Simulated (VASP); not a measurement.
# K3BiO3 (P4/mmm) in VASP: single point with PBE

Aim: the single point of K3BiO3 with PBE.

Program: VASP 6.6.1. These are calculated values, not measurements. Logs are shortened: lines on timing, memory, paths and dates and some standing lists are left out, and cuts for length are marked.

## Step 1: The cell of the first run

It takes space group P4/mmm (No. 123, tetragonal). Conventional cell: a = 3.428 Å, b = 3.428 Å, c = 11.480 Å, α = 90.00°, β = 90.00°, γ = 90.00°. K (site symmetry 4mm) has 5 O at 2.58 to 3.01 Å and 1 Bi at 3.16 Å and 8 K at 3.43 to 3.54 Å within 3.6 Å. K (site symmetry 4/mmm) has 4 O at 2.42 Å within 3.2 Å. Bi (site symmetry 4/mmm) has 8 O at 2.78 Å and 2 K at 3.16 Å and 4 Bi at 3.43 Å within 3.7 Å. Within 3.6 Å of O (site symmetry 4mm) lie 5 O at 2.74 to 3.43 Å and 4 Bi at 2.78 Å and 4 K at 3.01 Å. O (site symmetry 4/mmm) has 6 K at 2.42 to 2.58 Å within 3.2 Å.

The cell was generated, and may not be a known phase.

## Step 2: Single point, PBE

File INCAR:

```
SYSTEM = K3BiO3
PREC = Accurate ; ENCUT = 600
EDIFF = 1E-6 ; ISMEAR = 0
SIGMA = 0.15 ; LREAL = .False.
LASPH = .True. ; NELM = 120
ALGO = Normal ; ISIF = 2
LWAVE = .False. ; LCHARG = .True.
GGA = PE ; LELF = .True.
LVHAR = .True. ; NBANDS = 39
GGA_COMPAT = .False.
```

File KPOINTS:

```
Automatic mesh
0
Gamma
  3 3 2
  0 0 0
```

File POSCAR:

```
K3BiO3
1.0
    3.4277320087      0.0000000000      0.0000000000
    0.0000000000      3.4277320087      0.0000000000
    0.0000000000      0.0000000000     11.4803683868
K Bi O
3 1 3
Direct
    0.0000000000      0.0000000000      0.2248019695
    0.0000000000      0.0000000000      0.7751980305
    0.5000000000      0.5000000000      0.0000000000
    0.0000000000      0.0000000000      0.5000000000
    0.5000000000      0.5000000000      0.3806615062
    0.5000000000      0.5000000000      0.6193384938
    0.0000000000      0.0000000000      0.0000000000
```

Potentials or basis: VASP PAW PBE potentials, release 64 (K_sv, Bi_d, O).

Started as:

```sh
$ cat potpaw_PBE.64/K_sv/POTCAR potpaw_PBE.64/Bi_d/POTCAR potpaw_PBE.64/O/POTCAR > POTCAR
$ mpirun -np 1 vasp_std > vasp.out
```

OUTCAR:

```text
SYSTEM = K3BiO3
   PREC = Accurate
   ENCUT = 600
   EDIFF = 1E-6
   ISMEAR = 0
   LREAL = .False.
   LASPH = .True.
   NELM = 120
   ISIF = 2
   GGA = PE

 ion  position               nearest neighbor table
   1  0.000  0.000  0.225-   7 2.58   4 3.16   3 3.54   3 3.54   3 3.54   3 3.54
   2  0.000  0.000  0.775-   7 2.58   4 3.16   3 3.54   3 3.54   3 3.54   3 3.54
   3  0.500  0.500  0.000-   7 2.42   7 2.42   7 2.42   7 2.42   2 3.54   2 3.54   1 3.54   2 3.54
                             1 3.54   1 3.54   2 3.54   1 3.54
   4  0.000  0.000  0.500-   5 2.78   6 2.78   5 2.78   6 2.78   5 2.78   6 2.78   5 2.78   6 2.78
                             1 3.16   2 3.16
   5  0.500  0.500  0.381-   4 2.78   4 2.78   4 2.78   4 2.78
   6  0.500  0.500  0.619-   4 2.78   4 2.78   4 2.78   4 2.78
   7  0.000  0.000  0.000-   3 2.42   3 2.42   3 2.42   3 2.42   1 2.58   2 2.58

  LATTYP: Found a simple tetragonal cell.
 ALAT       =     3.4277320087
 C/A-ratio  =     3.3492607817

  Lattice vectors:

 A1 = (   3.4277320087,   0.0000000000,   0.0000000000)
 A2 = (   0.0000000000,   3.4277320087,   0.0000000000)
 A3 = (   0.0000000000,   0.0000000000,  11.4803683868)

Analysis of symmetry for initial positions (statically):
=====================================================================
 Subroutine PRICEL returns:
 Original cell was already a primitive cell.

 Routine SETGRP: Setting up the symmetry group for a
 simple tetragonal supercell.

 Subroutine GETGRP returns: Found 16 space group operations
 (whereof 16 operations were pure point group operations)
 out of a pool of 16 trial point group operations.

The static configuration has the point symmetry D_4h.

Analysis of symmetry for dynamics (positions and initial velocities):
=====================================================================
 Subroutine PRICEL returns:
 Original cell was already a primitive cell.

 Routine SETGRP: Setting up the symmetry group for a
 simple tetragonal supercell.

 Subroutine GETGRP returns: Found 16 space group operations
 (whereof 16 operations were pure point group operations)
 out of a pool of 16 trial point group operations.

The dynamic configuration has the point symmetry D_4h.

 Subroutine INISYM returns: Found 16 space group operations
 (whereof 16 operations are pure point group operations),
 and found     1 'primitive' translations

----------------------------------------------------------------------------------------

                                     Primitive cell

  volume of cell :     134.8868

  direct lattice vectors                    reciprocal lattice vectors
     3.427732009  0.000000000  0.000000000     0.291738093  0.000000000  0.000000000
     0.000000000  3.427732009  0.000000000     0.000000000  0.291738093  0.000000000
     0.000000000  0.000000000 11.480368387     0.000000000  0.000000000  0.087105219

  length of vectors
     3.427732009  3.427732009 11.480368387     0.291738093  0.291738093  0.087105219

  position of ions in fractional coordinates (direct lattice)
     0.000000000  0.000000000  0.224801969
     0.000000000  0.000000000  0.775198031
     0.500000000  0.500000000  0.000000000
     0.000000000  0.000000000  0.500000000
     0.500000000  0.500000000  0.380661506
     0.500000000  0.500000000  0.619338494
     0.000000000  0.000000000  0.000000000

  ion indices of the primitive-cell ions
   primitive index   ion index
                 1           1
                 2           2
                 3           3
                 4           4
                 5           5
                 6           6
                 7           7

----------------------------------------------------------------------------------------

 KPOINTS: Automatic mesh

Automatic generation of k-mesh.
 Grid dimensions read from file:
 generate k-points for:    3    3    2

 Generating k-lattice:

  Cartesian coordinates                     Fractional coordinates (reciprocal lattice)
     0.097246031  0.000000000  0.000000000     0.333333333  0.000000000  0.000000000
     0.000000000  0.097246031  0.000000000     0.000000000  0.333333333  0.000000000
     0.000000000  0.000000000  0.043552609     0.000000000  0.000000000  0.500000000

  Length of vectors
     0.097246031  0.097246031  0.043552609

  Shift w.r.t. Gamma in fractional coordinates (k-lattice)
     0.000000000  0.000000000  0.000000000

 Subroutine IBZKPT returns following result:
 ===========================================

 Found      6 irreducible k-points:

 Following reciprocal coordinates:
            Coordinates               Weight
  0.000000  0.000000  0.000000      1.000000
  0.333333  0.000000  0.000000      4.000000
  0.333333  0.333333  0.000000      4.000000
  0.000000  0.000000  0.500000      1.000000
  0.333333  0.000000  0.500000      4.000000
  0.333333  0.333333  0.500000      4.000000
   k-points           NKPTS =      6   k-points in BZ     NKDIM =      6   number of bands    NBANDS=     39
   number of dos      NEDOS =    301   number of ions     NIONS =      7
   total plane-waves  NPLWV =  75264
   dimension x,y,z NGX =    28 NGY =   28 NGZ =   96
   dimension x,y,z NGXF=    56 NGYF=   56 NGZF=  192
   ions per type =               3   1   3
   NGX,Y,Z   is equivalent  to a cutoff of  13.58, 13.58, 13.90 a.u.
   NGXF,Y,Z  is equivalent  to a cutoff of  27.16, 27.16, 27.80 a.u.
 SYSTEM =  K3BiO3
   PREC   = accura    normal or accurate (medium, high low for compatibility)
   ISTART =      0    job   : 0-new  1-cont  2-samecut
   ICHARG =      2    charge: 1-file 2-atom 10-const
   ISPIN  =      1    spin polarized calculation?
   LNONCOLLINEAR =      F non collinear calculations
   LSORBIT =      F    spin-orbit coupling
   LASPH  =      T    aspherical Exc in radial PAW
   ENCUT  =  600.0 eV  44.10 Ry    6.64 a.u.   6.85  6.85 22.93*2*pi/ulx,y,z
   NELM   =    120;   NELMIN=  2; NELMDL= -5     # of ELM steps
   EDIFF  = 0.1E-05   stopping-criterion for ELM
   LREAL  =      F    real-space projection
   EDIFFG = 0.1E-04   stopping-criterion for IOM
   NSW    =      0    number of steps for IOM
   IBRION =     -1    ionic relax: 0-MD 1-quasi-New 2-CG
   NFREE  =      0    steps in history (QN), initial steepest desc. (CG)
   ISIF   =      2    stress and relaxation
   ISYM   =      2    0-nonsym 1-usesym 2-fastsym
   POTIM  = 0.5000    time-step for ionic-motion
   TEBEG  =    0.0;   TEEND  =   0.0 temperature during run
   PSTRESS=    0.0 pullay stress
   NELECT =      60.0000    total number of electrons
   NUPDOWN=      -1.0000    fix difference up-down
   EMIN   =  10.00;   EMAX   =-10.00  energy-range for DOS
   EFERMI =   0.00;   METHOD = LEGACY
   ISMEAR =     0;   SIGMA  =   0.15  broadening in eV -4-tet -1-fermi 0-gaus
   EFERMI_NEDOS =   21; number of points for ismear=-14 and -15
   IALGO  =     38    algorithm
   IMIX   =      4    mixing-type and parameters
     AMIX     =   0.40;   BMIX     =  1.00
     AMIX_MAG =   1.60;   BMIX_MAG =  1.00
  volume/ion in A,a.u.               =      19.27       130.04
  Fermi-wavevector in a.u.,A,eV,Ry     =   1.249689  2.361570 21.248538  1.561723
  Thomas-Fermi vector in A             =   2.383718
   LORBIT       =      0    0 simple, 1 ext, 2 COOP (PROOUT), +10 PAW based schemes
   GGA     = PE    functional components
   LHFCALC =     F    Hartree Fock is set to
   AEXX    =    0.0000 exact exchange contribution
   IVDW    =     0    specifies the selected vdW correction
   LEPSILON=     F    determine dielectric tensor
   LRPA    =     F    only Hartree local field effects (RPA)
 non-spin polarized calculation
 Gauss-broadening in eV      SIGMA  =   0.15
  energy-cutoff  :      600.00
  volume of cell :      134.89
 maximum number of plane-waves:      4510
 NGX is ok and might be reduce to    28
   NGX = 13   NGY = 13   NGZ = 45

 number of electron      59.9999985 magnetization

 Free energy of the ion-electron system (eV)
  ---------------------------------------------------
  ext. energy  EPLUGINS =         0.00000000
  ---------------------------------------------------
  free energy    TOTEN  =       -27.04842602 eV

  energy without entropy =      -27.02802379  energy(sigma->0) =      -27.03822490

 E-fermi :   3.4105     XC(G=0):  -9.3204

 val. band max:        3.4074520372   @ k =   0.0000   0.0000   0.5000
 cond. band min:       3.8109200022   @ k =   0.3333   0.0000   0.0000
 fundamental gap:      0.4034679650
 Fermi energy:         3.4104653169

 k-point     1 :       0.0000    0.0000    0.0000
  band No.  band energies     occupation
      1     -27.7772      2.00000
      2     -27.7742      2.00000
      3     -25.2194      2.00000
      4     -20.9071      2.00000
      5     -20.8521      2.00000
      6     -20.7179      2.00000
[... 31 lines left out ...]
     38       9.3698      0.00000
     39       9.8303      0.00000

 k-point     2 :       0.3333    0.0000    0.0000
  band No.  band energies     occupation
      1     -27.7268      2.00000
      2     -27.7250      2.00000
      3     -25.1480      2.00000
      4     -20.8678      2.00000
      5     -20.7685      2.00000
      6     -20.7661      2.00000
[... 31 lines left out ...]
     38       9.2769      0.00000
     39      10.0778      0.00000

 k-point     3 :       0.3333    0.3333    0.0000
  band No.  band energies     occupation
      1     -27.6795      2.00000
      2     -27.6780      2.00000
      3     -25.0881      2.00000
      4     -20.7836      2.00000
      5     -20.7590      2.00000
      6     -20.7586      2.00000
[... 31 lines left out ...]
     38       9.4614      0.00000
     39       9.5321      0.00000

 k-point     4 :       0.0000    0.0000    0.5000
  band No.  band energies     occupation
      1     -27.7765      2.00000
      2     -27.7749      2.00000
      3     -25.2194      2.00000
      4     -20.9071      2.00000
      5     -20.8521      2.00000
      6     -20.7179      2.00000
[... 31 lines left out ...]
     38       9.6975      0.00000
     39       9.9542      0.00000

 k-point     5 :       0.3333    0.0000    0.5000
  band No.  band energies     occupation
      1     -27.7262      2.00000
      2     -27.7256      2.00000
      3     -25.1480      2.00000
      4     -20.8678      2.00000
      5     -20.7685      2.00000
      6     -20.7661      2.00000
[... 31 lines left out ...]
     38       9.3085      0.00000
     39       9.9282      0.00000

 k-point     6 :       0.3333    0.3333    0.5000
  band No.  band energies     occupation
      1     -27.6789      2.00000
      2     -27.6786      2.00000
      3     -25.0881      2.00000
      4     -20.7836      2.00000
      5     -20.7590      2.00000
      6     -20.7586      2.00000
[... 31 lines left out ...]
     38       9.3248      0.00000
     39       9.5333      0.00000

------------------------ aborting loop because EDIFF is reached ----------------------------------------

  FORCE on cell =-STRESS in cart. coord.  units (eV):
  Direction    XX          YY          ZZ          XY          YZ          ZX
  --------------------------------------------------------------------------------------
  -------------------------------------------------------------------------------------
  Total        0.1477621      0.1477621      0.0865132      0.0000000     -0.0000000      0.0000000
  in kB        1.7551086      1.7551086      1.0275980      0.0000000     -0.0000000      0.0000000
  external PRESSURE =       1.5126050 kB  Pullay stress =       0.0000000 kB

 VOLUME and BASIS-vectors are now :
 -----------------------------------------------------------------------------
  energy-cutoff  :      600.00
  volume of cell :      134.89
      direct lattice vectors                 reciprocal lattice vectors
     3.427732009  0.000000000  0.000000000     0.291738093  0.000000000  0.000000000
     0.000000000  3.427732009  0.000000000     0.000000000  0.291738093  0.000000000
     0.000000000  0.000000000 11.480368387     0.000000000  0.000000000  0.087105219

 POSITION                                       TOTAL-FORCE (eV/Angst)
 -----------------------------------------------------------------------------------
      0.00000      0.00000      2.58081         0.000000      0.000000      0.012557
      0.00000      0.00000      8.89956        -0.000000      0.000000     -0.012557
      1.71387      1.71387      0.00000         0.000000      0.000000     -0.000000
      0.00000      0.00000      5.74018         0.000000      0.000000     -0.000000
      1.71387      1.71387      4.37013         0.000000     -0.000000      0.002142
      1.71387      1.71387      7.11023         0.000000      0.000000     -0.002142
      0.00000      0.00000      0.00000         0.000000      0.000000     -0.000000
 -----------------------------------------------------------------------------------
    total drift:                               -0.000000      0.000000      0.000000

  FREE ENERGIE OF THE ION-ELECTRON SYSTEM (eV)
  ---------------------------------------------------
  free  energy   TOTEN  =       -27.0484260162 eV

  energy  without entropy=      -27.0280237888  energy(sigma->0) =      -27.03822490
```

Run time: 60 s. Hardware: 1 thread of Intel Xeon 8481C, shared host; peak memory 0.27 GiB.

What came out:

```yaml
Free_energy: -27.0484 eV
Pressure: 0.2 GPa
Largest_force: 0.013 eV/Å
Band_gap_on_the_k_mesh: zero (filled and empty bands touch)
```

Forces on the atoms (eV/Å):
```
K    0.000  0.000  0.013
K    0.000  0.000 -0.013
K    0.000  0.000  0.000
Bi   0.000  0.000  0.000
O    0.000  0.000  0.002
O    0.000  0.000 -0.002
O    0.000  0.000  0.000
```

Caveat: the k points lie up to 0.61 Å⁻¹ apart; spin-orbit coupling is left out, which moves the levels of the heavy elements.

The gap in the log of VASP goes by the Fermi energy; the results here count the filled bands.